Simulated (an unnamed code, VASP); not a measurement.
# Cross-check of Ti2NF2 (Ti2NF2 MXene bilayer, AA) between VASP and the unnamed code, part 2 of 2

Aim: how closely do two programs agree when they are given the same cell, functional and k mesh? The cell is taken from a series of runs on this material, whose earlier steps may have relaxed, scaled, displaced or heated it; both programs get it as it stands.

VASP 6.6.1 and the unnamed code.

So far: The starting structure; VASP: single point, PBE with D4.

### Step 3. The unnamed code: single point, PBE with D4

Level of this step: the unnamed code beside VASP: Kohn-Sham DFT, plane waves, PBE with D4 (unnamed code).

The unnamed code runs on its default PAW (the set named soft_2) files.

The same cell, functional, mesh and smearing now go to the unnamed code, which takes its cutoff from its data sets.

Contents of input.yaml:

```yaml
crystal:
  lattice:
    - [3.0392103689, 0.0, 0.0]
    - [-1.5196051844, 2.6320333869, 0.0]
    - [0.0, 0.0, 29.7026766564]
  atoms:
    - { symbol: F, position: [0.3333333333, 0.6666666667, 0.3030029955] }
    - { symbol: Ti, position: [0.6666666667, 0.3333333333, 0.3450708425] }
    - { symbol: "N", position: [0.0, 0.0, 0.3810702237] }
    - { symbol: Ti, position: [0.3333333333, 0.6666666667, 0.417056541] }
    - { symbol: F, position: [0.6666666667, 0.3333333333, 0.4589374933] }
    - { symbol: F, position: [0.3333333333, 0.6666666667, 0.5410625067] }
    - { symbol: Ti, position: [0.6666666667, 0.3333333333, 0.582943459] }
    - { symbol: "N", position: [0.0, 0.0, 0.6189297763] }
    - { symbol: Ti, position: [0.3333333333, 0.6666666667, 0.6549291575] }
    - { symbol: F, position: [0.6666666667, 0.3333333333, 0.6969970045] }
kpoints:
  mp_grid: { grid: [18, 18, 1] }
  band_path:
    path: [[0, 0, 0], [0.5, 0, 0], [0.33333333, 0.33333333, 0], [0, 0, 0]]
    npoints: 16
hamiltonian:
  xc: pbe
  dispersion: d4
scf:
  occupations: { method: fermi_dirac, width: 0.05 }
  convergence: { dr2_threshold: 1.0e-10 }
efield:
  axis: 3
  dipole_correction: true
  ramp_position: 0.97
  ramp_width: 0.06
  amplitude: 0
output:
  dos: { projected: true, e_range: [-6, 5] }
  bader: true
  write_potential: true
  write_density: true
  volumetric_format: npy
  elf: true
```

Command:

```sh
$ dft run input.yaml --threads 4 --pin off --max-ram 6144MiB --backend cpu --events-out ev --progress --plain --runs-dir out
```

Numbers of over 12 decimals in the logs are rounded to 6 here.

What it wrote:

```text
Engine: dft, x86_64-unknown-linux-gnu
Pseudopotentials: kind: paw
Pseudopotential: F, paw, valence charge 7, recommended cutoff 420 eV (normal), F.paw
Pseudopotential: Ti, paw, valence charge 12, recommended cutoff 420 eV (normal), Ti.paw
Pseudopotential: N, paw, valence charge 5, recommended cutoff 420 eV (normal), N.paw
Functional definition: PBE
  parameter kappa = 0.804
  parameter beta = 0.066725
  exchange = pbe_x(kappa = kappa, mu = beta*pi^2/3)
  correlation = pbe_c(beta = beta)
Crystal: 10 atoms, lattice volume = 237.601 Å³
Basis set: ecut = 420 eV, 4599 PW (Γ)
Bands: 53, of which v1, the nominal top of the filled ones, is band 43 counted from 1 (42 counted from 0)
Symmetry: 6 space group operations
k-points: 37 of 324 (time reversal used)
Non-local potential: F, projectors of the file, l = 0: 2, l = 1: 2, l = 2: 1
Non-local potential: Ti, projectors of the file, l = 0: 3, l = 1: 2, l = 2: 3, l = 3: 1
Non-local potential: N, projectors of the file, l = 0: 2, l = 1: 2, l = 2: 1
PAW form: soft (Blöchl's): semilocal exchange-correlation on the pseudo side does not see the compensation charge
PAW one-centre angular grid: F, 110 points (default); XC on 64 Gauss nodes
PAW one-centre angular grid: Ti, 590 points (default); XC on 64 Gauss nodes
PAW one-centre angular grid: N, 110 points (default); XC on 64 Gauss nodes
Initial density: superposition of atomic densities (neutral atoms: chi_scale 0, normalization atom), corrected by the library's trained network
Initial wavefunctions: pseudopotential atomic-orbital guess
Functional: x = pbe(κ = 0.804, μ = 0.219515), c = pbe(β = 0.066725)
SCF iter   1: F=—  HF=-14015.533419 eV  |F-HF|=—  |Δ(HF+E_count)|=         —  Δρ=3.94e-3  dr2=7.50e-2  ethr=1.77e-3  p=-0.000 e·Å  D=-3.22e-14 V/Å  ΔV_dip=0.00 eV  dr2_dipole=8.86e-6  V_vac-E_F(+/−)=4.54/4.54 eV  ⟨swp⟩=6.9  Hψ=8354  notcnv=0  defer=3
efield: sawtooth ramp at fractional position 0.9700 (set: `efield.ramp_position`, or a place that a band, a saddle search or an elastic batch's reference lends), width 0.0600; the density the first Hamiltonian is built on has a dipole p = -0.000 e·Å; the dipole correction subtracts the counter field D = -3.22e-14 V/Å, which shifts the + side's vacuum level by +0.00 eV against the − side's; the planar-averaged density in the ramp window peaks in size at 2.6e-5 e/Å³
preconditioner: auto → LDOS  [metal: Δε(μ)=0.006 eV  Ē_g=11.061 eV  σ=0.050 eV  W_gap=0.03  n_scr=20 (ndim 8)  ℏωp=17.7 eV  f_vac=0.548  D(μ)=3.90/eV (n_scr^D=16)  β→1.0]
SCF iter   2: F=—  HF=-14015.537318 eV  |F-HF|=—  |Δ(HF+E_count)|=   3.90e-3  Δρ=2.59e-3  dr2=1.77e-2  ethr=8.72e-5  p=0.000 e·Å  D=1.37e-5 V/Å  ΔV_dip=-0.00 eV  dr2_dipole=9.04e-6  V_vac-E_F(+/−)=4.41/4.41 eV  ⟨swp⟩=2.8  Hψ=3579  notcnv=0  defer=33
SCF iter   3: F=—  HF=-14015.535109 eV  |F-HF|=—  |Δ(HF+E_count)|=   2.21e-3  Δρ=1.01e-3  dr2=2.49e-3  ethr=2.06e-5  p=0.000 e·Å  D=1.37e-5 V/Å  ΔV_dip=-0.00 eV  dr2_dipole=1.16e-6  V_vac-E_F(+/−)=4.45/4.45 eV  ⟨swp⟩=2.1  Hψ=3118  notcnv=0  defer=33
SCF iter   4: F=—  HF=-14015.534728 eV  |F-HF|=—  |Δ(HF+E_count)|=   3.80e-4  Δρ=1.22e-4  dr2=3.38e-5  ethr=2.90e-6  p=0.000 e·Å  D=5.44e-6 V/Å  ΔV_dip=-0.00 eV  dr2_dipole=2.18e-7  V_vac-E_F(+/−)=4.43/4.43 eV  ⟨swp⟩=2.9  Hψ=3080  notcnv=0  defer=33
SCF iter   5: F=—  HF=-14015.534766 eV  |F-HF|=—  |Δ(HF+E_count)|=   3.80e-5  Δρ=4.04e-5  dr2=2.55e-6  ethr=3.93e-8  p=-0.000 e·Å  D=-3.11e-7 V/Å  ΔV_dip=0.00 eV  dr2_dipole=3.25e-10  V_vac-E_F(+/−)=4.43/4.43 eV  ⟨swp⟩=3.6  Hψ=4355  notcnv=0  defer=33
SCF iter   6: F=—  HF=-14015.534702 eV  |F-HF|=—  |Δ(HF+E_count)|=   6.46e-5  Δρ=9.79e-6  dr2=1.38e-7  ethr=2.96e-9  p=-0.000 e·Å  D=-1.04e-7 V/Å  ΔV_dip=0.00 eV  dr2_dipole=1.96e-10  V_vac-E_F(+/−)=4.43/4.43 eV  ⟨swp⟩=2.3  Hψ=3276  notcnv=0  defer=33
SCF iter   7: F=—  HF=-14015.534702 eV  |F-HF|=—  |Δ(HF+E_count)|=   1.83e-7  Δρ=2.78e-6  dr2=1.18e-8  ethr=1.60e-10  p=-0.000 e·Å  D=-1.11e-7 V/Å  ΔV_dip=0.00 eV  dr2_dipole=7.07e-11  V_vac-E_F(+/−)=4.43/4.43 eV  ⟨swp⟩=3.4  Hψ=4152  notcnv=0  defer=33
SCF iter   8: F=—  HF=-14015.534702 eV  |F-HF|=—  |Δ(HF+E_count)|=   4.90e-8  Δρ=9.05e-7  dr2=1.48e-9  ethr=1.37e-11  p=-0.000 e·Å  D=-5.27e-8 V/Å  ΔV_dip=0.00 eV  dr2_dipole=1.07e-12  V_vac-E_F(+/−)=4.43/4.43 eV  ⟨swp⟩=3.0  Hψ=4034  notcnv=0  defer=33
SCF iter   9: F=-14015.534702 eV  HF=-14015.534702 eV  |F-HF|=1.18e-10  |Δ(HF+E_count)|=   1.50e-9  Δρ=1.82e-7  dr2=6.66e-11  ethr=1.00e-12  p=0.000 e·Å  D=2.72e-9 V/Å  ΔV_dip=-0.00 eV  dr2_dipole=8.70e-14  V_vac-E_F(+/−)=4.43/4.43 eV  ⟨swp⟩=8.7  Hψ=8065  notcnv=0
SCF 1 converged in 9 iterations: F = -14015.534702 eV  dr2 = 6.66e-11
  greatest PAW one-centre occupation: 0.999 electrons in one spin orbital (limit 2), on the Ti atom at site 3 (counted from 0), in its partial waves of l = 0
NSCF: frozen V_eff on 49 k-points
efield: sawtooth ramp at fractional position 0.9700 (kept from the solve that this one continues, or follows in the run), width 0.0600; the density the first Hamiltonian is built on has a dipole p = 0.000 e·Å; the dipole correction subtracts the counter field D = 2.72e-9 V/Å, which shifts the + side's vacuum level by -0.00 eV against the − side's; the planar-averaged density in the ramp window peaks in size at 3.5e-6 e/Å³
WARN: The output density's exchange-correlation potential varies sharply where the density is thin. Do not read a vacuum level from v_tot or v_xc, or from such a field of the output density. On a cell that repeats whose density bears no net charge and no dipole along the vacuum's axis use v_es (v_loc + v_h of the components); under efield.dipole_correction with no amplitude use v_es + v_field, which holds any externa [...]
SCF converged after 9 iterations
Free energy (F): -14015.534702 eV
Harris-Foulkes:  -14015.534702 eV  (|F-HF|=1.18e-10)
Internal energy: -14015.503715 eV  (E = F + TS)
E sigma→0 (E₀):  -14015.519209 eV
Entropy (-TS):   -0.030987 eV (-3.099 meV/atom)
Fermi energy:    3.369539 eV
Dipole field:    D = -0.000000 V/Å  (p = -0.000000 e·Å, saw-weighted, corrected)
Work function:   Φ+ = 4.4285 eV   Φ− = 4.4285 eV
Levels:          The Fermi level and band energies are counted from a zero that moves with the ramp; work functions are not
--- Per-component energies (eV) ---
  E_band       = -1512.026554
  E_kinetic    = 2192.180184
  E_local      = -131374.231662  (includes V_loc(G=0)·N_el)
  E_nonlocal   = 415.417234
  E_hartree    = 64649.558827
  E_xc         = -835.632483
  E_vxc        = -1058.534314  (∫ρ·V_xc dr)
  E_paw        = -5247.331292  (= ΣΔE_a)
  E_vpaw       = -985.983736  (= ΣTr[D̂ρ^β])
  E_aug_tail   = 0.008794  (compensation charges beyond the density's cutoff)
  E_efield     = 0.000000  (sawtooth field / dipole correction)
  E_vefield    = 0.000000  (∫n·V_field dr)
  E_ewald      = 56186.227996
  E_disp       = -1.701314  (pairwise vdW)
  E_smearing   = -0.030987  (= −TS)
  E_closure    = -0.000000  (closes the sum)
  Σ components = -14015.534702   (vs F -14015.534702, Δ=0.00e0)
--- Band table (eV; the first three rows and the last of 37) ---
  k-point 0: bands = [... 39 lower, -1.5421, 2.7039, 2.7039, 2.7063, 2.7063, 3.4247, 3.4472, 4.7014, ... 6 higher]
  k-point 1: bands = [... 39 lower, -1.5696, 2.6458, 2.6487, 2.7569, 2.7597, 3.4250, 3.4455, 4.6153, ... 6 higher]
  k-point 2: bands = [... 39 lower, -1.6422, 2.4777, 2.4793, 2.9092, 2.9125, 3.4465, 3.4609, 4.5182, ... 6 higher]
  k-point 36: bands = [... 39 lower, -2.0511, 3.2783, 3.2846, 3.4039, 3.4039, 3.4367, 3.4367, 5.0704, ... 6 higher]
--- Bader charges: 10 sites ---
  site symbol  charge [e]  shift [e]
     0      F     -0.7681     0.0002
     1     Ti      1.6839     0.0008
     2      N     -1.8314     0.0019
     3     Ti      1.6843     0.0008
     4      F     -0.7688     0.0002
     5      F     -0.7688     0.0002
     6     Ti      1.6843     0.0008
     7      N     -1.8314     0.0019
     8     Ti      1.6840     0.0008
     9      F     -0.7681     0.0002
  estimated error of the sums over rays = 5.5e-4 e
```

Wall time 32 s (4 threads of Intel Xeon Platinum 8375C at 2.90GHz (Ice Lake), shared host); peak memory 0.98 GiB.

The column dr2 measures how far the density is from self-consistency, as an energy; F and HF (Harris–Foulkes) agree once it is small.

### Step 4. Side by side

Known differences besides the potentials themselves: the cutoff is 420 eV in the unnamed code and 520 eV in VASP. Total energies have different zeros and are not compared.

The two programs side by side:

| quantity | unnamed code | VASP | difference |
| --- | --- | --- | --- |
| work function, lower of the two faces (eV) | 4.43 | 4.48 | -0.05 |
| work function, higher of the two faces (eV) | 4.43 | 4.48 | -0.05 |

Where the cell holds vacuum, a pressure given here is an average over it and none of the material.

### Step 5. Summary of results

```yaml
difference_in_work_function_lower_of_the_two_faces_single_point_pbe_with_d4: -0.053 eV
```

In words: The difference in work function, lower of the two faces is -0.053 eV (single point, PBE with D4). How closely two codes agree says nothing of how well the functional describes the real material.

[Lines on the potential files, build, host, timing and source positions are cut from VASP's logs without a mark.]

[Logs are printed without paths, hosts, clocks, repeated set-up lines and the standing remarks that a program may print on its own settings, such as how far it seeks lower states.]

[Hosts, paths, dates, database ids (printed as entryN), source tags and the programs' standing remarks are cut or masked in the printed files.]

[VASP runs that did not converge can be left out without a line of their own.]
